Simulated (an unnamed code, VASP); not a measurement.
# Pb (Pb wire along [111], 6 atoms a period): VASP beside the unnamed code, part 2 of 2

Wanted: the spread between two codes on one cell, functional and k mesh. Of the first pair: The structure shown is the start of the unnamed-code relaxation below; VASP solves that cell, so the two are compared at the walk's first step.

VASP 6.6.1 and the unnamed code.

So far: The structure; the unnamed code: relaxation, PBE; VASP: single point, PBE, start cell, pair 1.

**3. VASP: single point, PBE, start cell, pair 1 (continued)**

Level of this step: PBE; plane waves and PAW (Pb_d) (VASP).

Numbers of over 12 decimals in the logs are rounded to 6 here.

From OUTCAR (step 3):

```text
ion  position               nearest neighbor table
   1  0.328  0.500  0.000-   2 3.56   3 3.56   5 3.56
   2  0.672  0.500  0.000-   3 3.56   5 3.56   1 3.56   4 3.56   6 3.56
   3  0.500  0.406  0.333-   4 3.56   5 3.56   2 3.56   6 3.56   1 3.56
   4  0.672  0.688  0.333-   3 3.56   5 3.56   2 3.56
   5  0.500  0.594  0.667-   6 3.56   3 3.56   2 3.56   4 3.56   1 3.56
   6  0.672  0.312  0.667-   5 3.56   3 3.56   2 3.56

  LATTYP: Found a simple orthorhombic cell.
 ALAT       =     8.7122160000
 B/A-ratio  =     1.1887905442
 C/A-ratio  =     1.2519202922

 Subroutine GETGRP returns: Found  2 space group operations
 (whereof  2 operations were pure point group operations)

The static configuration has the point symmetry C_2 .

 Found      6 irreducible k-points:

   k-points           NKPTS =      6   k-points in BZ     NKDIM =      6   number of bands    NBANDS=     52

   dimension x,y,z NGX =    70 NGY =   72 NGZ =   60
   dimension x,y,z NGXF=   140 NGYF=  144 NGZF=  120

   ENCUT  =  400.0 eV  29.40 Ry    5.42 a.u.  16.89 17.79 14.21*2*pi/ulx,y,z

   NELECT =      84.0000    total number of electrons

 k-points in reciprocal lattice and weights: Automatic mesh
   0.00000000  0.00000000  0.00000000       0.100
   0.00000000  0.00000000  0.10000000       0.200
   0.00000000  0.00000000  0.20000000       0.200
   0.00000000  0.00000000  0.30000000       0.200
   0.00000000  0.00000000  0.40000000       0.200
   0.00000000  0.00000000  0.50000000       0.100

 average (electrostatic) potential at core
       1 -99.5879       2 -99.0462       3 -99.0397       4 -99.5771       5 -99.0397
       6 -99.5771

 E-fermi :  -1.6822

 k-point     1 :       0.0000    0.0000    0.0000
  band No.  band energies     occupation
    ...
     38      -2.8759      2.00000
     39      -2.8726      2.00000
     40      -2.4005      2.00000
     41      -2.0996      1.99953
     42      -2.0943      1.99947
     43      -1.5900      0.27314
     44      -1.5607      0.16179
     45      -1.0297      0.00000
     46      -0.7964      0.00000
     47      -0.7944      0.00000
    ...

 k-point     2 :       0.0000    0.0000    0.1000
  band No.  band energies     occupation
    ...
     39      -2.8815      2.00000
     40      -2.3421      2.00000
     41      -2.3316      2.00000
     42      -1.8266      1.89452
     43      -1.7740      1.72513
     44      -1.3248      0.00157
     45      -1.0346      0.00000
     46      -0.8849      0.00000
     47      -0.7720      0.00000
     48       0.3251      0.00000
    ...

 k-point     3 :       0.0000    0.0000    0.2000
  band No.  band energies     occupation
    ...
     38      -2.9197      2.00000
     39      -2.8985      2.00000
     40      -2.5199      2.00000
     41      -2.1893      1.99992
     42      -1.8731      1.95698
     43      -1.5467      0.12473
     44      -1.0709      0.00001
     45      -1.0446      0.00001
     46      -1.0188      0.00000
     47      -0.8302      0.00000
    ...

  Total       -6.9900355     -6.5700131    -11.2628923      0.0000000     -0.0315323      0.0000000
  in kB      -11.3794701    -10.6956922    -18.3354929      0.0000000     -0.0513332      0.0000000
  external PRESSURE =     -13.4702184 kB  Pullay stress =       0.0000000 kB

  energy-cutoff  :      400.00
  volume of cell :      984.17
      direct lattice vectors                 reciprocal lattice vectors
    10.357000000  0.000000000  0.000000000     0.096553056  0.000000000  0.000000000
     0.000000000 10.907000000  0.000000000     0.000000000  0.091684239  0.000000000
     0.000000000  0.000000000  8.712216000     0.000000000  0.000000000  0.114781360

 POSITION                                       TOTAL-FORCE (eV/Angst)
 -----------------------------------------------------------------------------------
      3.40000      5.45350      0.00000         1.323773      0.000000      0.000000
      6.95675      5.45350      0.00000        -0.770397      0.000000      0.000000
      5.17837      4.42676      2.90407         0.418237      0.701617      0.028564
      6.95675      7.50699      2.90407        -0.694925     -1.169268      0.013205
      5.17837      6.48024      5.80814         0.418237     -0.701617     -0.028564
      6.95675      3.40001      5.80814        -0.694925      1.169268     -0.013205
 -----------------------------------------------------------------------------------
    total drift:                                0.000009     -0.000000      0.000001

  FREE ENERGIE OF THE ION-ELECTRON SYSTEM (eV)
  ---------------------------------------------------
  free  energy   TOTEN  =       -15.8796519396 eV

  energy  without entropy=      -15.8279765965  energy(sigma->0) =      -15.85381427

 total charge
# of ion       s       p       d       tot
------------------------------------------
    1        1.405   0.635   9.798  11.838
    2        1.382   0.689   9.797  11.868
    3        1.383   0.690   9.797  11.870
    4        1.406   0.637   9.798  11.841
    5        1.383   0.690   9.797  11.870
    6        1.406   0.637   9.798  11.841
--------------------------------------------------
tot          8.364   3.979  58.785  71.129

[... 3 further parts left out ...]
```

**4. Side by side**

Known differences besides the potentials themselves: the cutoff is 420 eV in the unnamed code and 400 eV in VASP. Total energies have different zeros and are not compared.

Forces (eV/Å; atoms numbered as in POSCAR):

| atom | unnamed code x, y, z | VASP x, y, z |
| --- | --- | --- |
| Pb1 | 1.326, 0.000, 0.000 | 1.324, 0.000, 0.000 |
| Pb2 | -0.773, 0.000, 0.000 | -0.770, 0.000, 0.000 |
| Pb3 | 0.419, 0.704, 0.029 | 0.418, 0.702, 0.029 |
| Pb4 | -0.696, -1.171, 0.013 | -0.695, -1.169, 0.013 |
| Pb5 | 0.419, -0.704, -0.029 | 0.418, -0.702, -0.029 |
| Pb6 | -0.696, 1.171, -0.013 | -0.695, 1.169, -0.013 |

The forces differ by 1.3 meV/Å r.m.s., which is 0.2 % of the r.m.s. force of 0.640 eV/Å (both taken over all components).

**5. The unnamed code: relaxation, PBE**

This run makes the geometry at which the two programs are then compared. The cell compared in this pair holds 763.77 Å³, against 984.17 Å³ for the pair before.

The structure compared here is the end of the unnamed-code relaxation.

This is the run of step 2 again, met here at its other cell.

**6. VASP: single point, PBE, cell relaxed in part, pair 2**

The same cell, functional, mesh and smearing now go to VASP, with its own data sets.

INCAR

```
SYSTEM = Pb
PREC = Accurate
ENCUT = 500
EDIFF = 1E-06
NELM = 120
ISMEAR = -1
SIGMA = 0.05
LREAL = .FALSE.
ALGO = Normal
GGA = PE
NBANDS = 52
LORBIT = 11
LWAVE = .FALSE.
LCHARG = .FALSE.
ISIF = 2
LASPH = .TRUE.
GGA_COMPAT = .FALSE.
KPAR = 2
```

POSCAR

```
Pb
1.0
   10.3570000000      0.0000000000      0.0000000000
    0.0000000000     10.9070000000      0.0000000000
    0.0000000000      0.0000000000      6.7612036850
Pb
6
Direct
    0.3806580509      0.5000000000      0.0000000000
    0.7337973114      0.5000000000      0.0000000000
    0.5572312125      0.3861665061      0.3269637499
    0.5572118818      0.6921644685      0.2161230903
    0.5572312125      0.6138334939      0.6730362501
    0.5572118818      0.3078355315      0.7838769097
```

KPOINTS

```
Automatic mesh
0
Gamma
1 1 10
0 0 0
```

Potentials, in the order of the species: Pb_d (PBE family, release 64).

On the command line:

```console
$ mpirun -np 2 vasp_std
```

Log:

```text
[... set-up lines as in an earlier step ...]
 entering main loop
       N       E                     dE             d eps       ncg     rms          rms(c)
DAV:   1     0.863632971967E+03    0.86363E+03   -0.34476E+04   752   0.127E+03
DAV:   2     0.610349835425E+02   -0.80260E+03   -0.79082E+03   684   0.394E+02
DAV:   3    -0.157585710734E+02   -0.76794E+02   -0.76500E+02   728   0.167E+02
DAV:   4    -0.193108497125E+02   -0.35523E+01   -0.35482E+01   752   0.482E+01
[...]
DAV:  16    -0.190074336352E+02   -0.93391E-04   -0.24538E-05   652   0.700E-02    0.400E-03
DAV:  17    -0.190074453724E+02   -0.11737E-04   -0.47390E-06   532   0.193E-02    0.879E-04
DAV:  18    -0.190074460547E+02   -0.68230E-06   -0.98081E-07   456   0.199E-02
   1 F= -.19007446E+02 E0= -.18997011E+02  d E =-.208694E-01
```

Parts of OUTCAR (step 6):

```text
  Total       -0.4317700     -0.4223159     -0.1012348      0.0000000     -0.0468632      0.0000000
  in kB       -0.9057322     -0.8859001     -0.2123621      0.0000000     -0.0983058      0.0000000
  external PRESSURE =      -0.6679981 kB  Pullay stress =       0.0000000 kB

 POSITION                                       TOTAL-FORCE (eV/Angst)
 -----------------------------------------------------------------------------------
      3.94248      5.45350      0.00000        -0.002622      0.000000      0.000000
      7.59994      5.45350      0.00000         0.001802      0.000000      0.000000
      5.77124      4.21192      2.21067         0.000097     -0.007234      0.001782
      5.77104      7.54944      1.46125         0.000313      0.005771     -0.000788
      5.77124      6.69508      4.55054         0.000097      0.007234     -0.001782
      5.77104      3.35756      5.29995         0.000313     -0.005771      0.000788
 -----------------------------------------------------------------------------------
    total drift:                                0.001378      0.000000      0.000003

  FREE ENERGIE OF THE ION-ELECTRON SYSTEM (eV)
  ---------------------------------------------------
  free  energy   TOTEN  =       -19.0074460547 eV

  energy  without entropy=      -18.9865767034  energy(sigma->0) =      -18.99701138

[... 1 part as in an earlier step ...]

[... 2 further parts left out ...]
[key lines of the parts left out:]
E-fermi :  -1.1582
```

**7. Comparison**

What differs besides the data sets and the points named for the pairs above, as far as they apply: the cutoff is 420 eV in the unnamed code and 500 eV in VASP; the unnamed code's pressure holds a Pulay correction, VASP's none. Total energies have different zeros and are not compared.

The two programs side by side:

| quantity | unnamed code | VASP | difference |
| --- | --- | --- | --- |
| pressure (GPa) | -0.05 | -0.07 | +0.01 |

The largest component of a force difference here is 3 meV/Å.

**8. What came out**

| Item | Value |
| --- | --- |
| r.m.s. force difference (single point, PBE, start cell, pair 1) | 0.20 % of the r.m.s. force |
| difference in pressure (single point, PBE, cell relaxed in part, pair 2) | 0.015 GPa |

**Reading.** The r.m.s. force difference is 0.20 % of the r.m.s. force (single point, PBE, start cell, pair 1), within the 3 % picked in this series as the mark of a large difference. How closely two codes agree says nothing of how well the functional describes the real material.

[Lines on the potential files, build, host, timing and source positions are cut from VASP's logs without a mark.]

[Logs are printed without paths, hosts, clocks, repeated set-up lines and the standing remarks that a program may print on its own settings, such as how far it seeks lower states.]

[Hosts, paths, dates, database ids (printed as entryN), source tags and the programs' standing remarks are cut or masked in the printed files.]

[VASP runs that did not converge can be left out without a line of their own.]
